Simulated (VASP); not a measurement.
These are PBEsol GGA, VASP's PBE PAW potentials (set 64) (plane waves; VASP 6.6.1) values and carry that method's errors.

Input for VASP

### POSCAR
```
SnO2
1
    4.8178796213     0.0000000000     0.0000000000
    0.0000000000     4.8178796213     0.0000000000
    0.0000000000     0.0000000000     3.1951675216
Sn O
2 4
Direct
  0.0000000000   0.0000000000   0.0000000000
  0.5000000000   0.5000000000   0.5000000000
  0.3062493245   0.3062493245   0.0000000000
  0.8062493245   0.1937506755   0.5000000000
  0.1937506755   0.8062493245   0.5000000000
  0.6937506755   0.6937506755   1.0000000000
```

**KPOINTS**
```
Automatic mesh
0
Gamma
5 5 7
0 0 0
```

INCAR:
```
# general
SYSTEM              = SnO2
PREC                = Accurate
ENCUT               = 620
LREAL               = .False.
LASPH               = .True.   # aspherical one-centre terms

# electronic loop
EDIFF               = 1E-6
NELM                = 100   # most electronic steps
ALGO                = Normal   # blocked Davidson
LMAXMIX             = 4

# smearing
ISMEAR              = 0   # Gaussian
SIGMA               = 0.05

# functional
GGA                 = PS

# ions
IBRION              = 2   # conjugate gradients
NSW                 = 30   # most ionic steps
ISIF                = 3   # ions, shape and volume
EDIFFG              = -0.01

# output
LWAVE               = .False.
LCHARG              = .False.

# other
LATTICE_CONSTRAINTS = .FALSE. .FALSE. .TRUE.
```

POTCAR, in this order: Sn_d O (PBE.64 set). Program: vasp_std.

The resulting files:

OSZICAR:
```
       N       E                     dE             d eps       ncg     rms          rms(c)
DAV:   1     0.696640594515E+03    0.69664E+03   -0.29368E+04  1598   0.290E+03
DAV:   2     0.658691111014E+02   -0.63077E+03   -0.61079E+03  1658   0.732E+02
DAV:   3    -0.393598857903E+02   -0.10523E+03   -0.10277E+03  1712   0.240E+02
DAV:   4    -0.449165286492E+02   -0.55566E+01   -0.55275E+01  1785   0.595E+01
DAV:   5    -0.450837369346E+02   -0.16721E+00   -0.16708E+00  1837   0.107E+01    0.147E+01
DAV:   6    -0.396767596450E+02    0.54070E+01   -0.21519E+01  2372   0.693E+01    0.571E+00
DAV:   7    -0.397265819736E+02   -0.49822E-01   -0.17739E+00  1677   0.796E+00    0.320E+00
DAV:   8    -0.396850998307E+02    0.41482E-01   -0.27883E-01  2181   0.475E+00    0.724E-01
DAV:   9    -0.396709512804E+02    0.14149E-01   -0.72757E-02  2271   0.370E+00    0.135E-01
DAV:  10    -0.396714126525E+02   -0.46137E-03   -0.50208E-03  2248   0.673E-01    0.427E-02
DAV:  11    -0.396714499415E+02   -0.37289E-04   -0.21158E-04  2350   0.162E-01    0.201E-02
DAV:  12    -0.396714507558E+02   -0.81434E-06   -0.11851E-05  1977   0.317E-02    0.128E-02
DAV:  13    -0.396714481305E+02    0.26253E-05   -0.12235E-05  1828   0.407E-02    0.246E-03
DAV:  14    -0.396714482121E+02   -0.81592E-07   -0.85187E-07  1073   0.944E-03
   1 F= -.39671448E+02 E0= -.39671448E+02  d E =-.396714E+02
```

OUTCAR:
```
------------------------ aborting loop because EDIFF is reached ----------------------------------------
  FORCE on cell =-STRESS in cart. coord.  units (eV):
  Direction    XX          YY          ZZ          XY          YZ          ZX
  --------------------------------------------------------------------------------------
  Total       -1.2779101     -1.2779101     -0.0483115      0.0000000      0.0000000      0.0000000
  in kB      -27.6061202    -27.6061202     -1.0436524      0.0000000      0.0000000      0.0000000
  external PRESSURE =     -18.7519643 kB  Pullay stress =       0.0000000 kB
  volume of cell :       74.17
      direct lattice vectors                 reciprocal lattice vectors
     4.817879621  0.000000000  0.000000000     0.207560188  0.000000000  0.000000000
     0.000000000  4.817879621  0.000000000     0.000000000  0.207560188  0.000000000
     0.000000000  0.000000000  3.195167522     0.000000000  0.000000000  0.312972635
 POSITION                                       TOTAL-FORCE (eV/Angst)
 -----------------------------------------------------------------------------------
      0.00000      0.00000      0.00000         0.000000      0.000000      0.000000
      2.40894      2.40894      1.59758         0.000000      0.000000      0.000000
      1.47547      1.47547      0.00000         0.001640      0.001640     -0.000000
      3.88441      0.93347      1.59758         0.001640     -0.001640      0.000000
      0.93347      3.88441      1.59758        -0.001640      0.001640      0.000000
      3.34241      3.34241      0.00000        -0.001640     -0.001640      0.000000
 -----------------------------------------------------------------------------------
    total drift:                                0.000000     -0.000000     -0.000000
  FREE ENERGIE OF THE ION-ELECTRON SYSTEM (eV)
  ---------------------------------------------------
  free  energy   TOTEN  =       -39.6714482121 eV

  energy  without entropy=      -39.6714482121  energy(sigma->0) =      -39.67144821

 reached required accuracy - stopping structural energy minimisation
```
(Selected blocks of OUTCAR.)

The compound is SnO2 in the rutile structure. This cell is a film held at an in-plane strain of +1 % and +1 %.
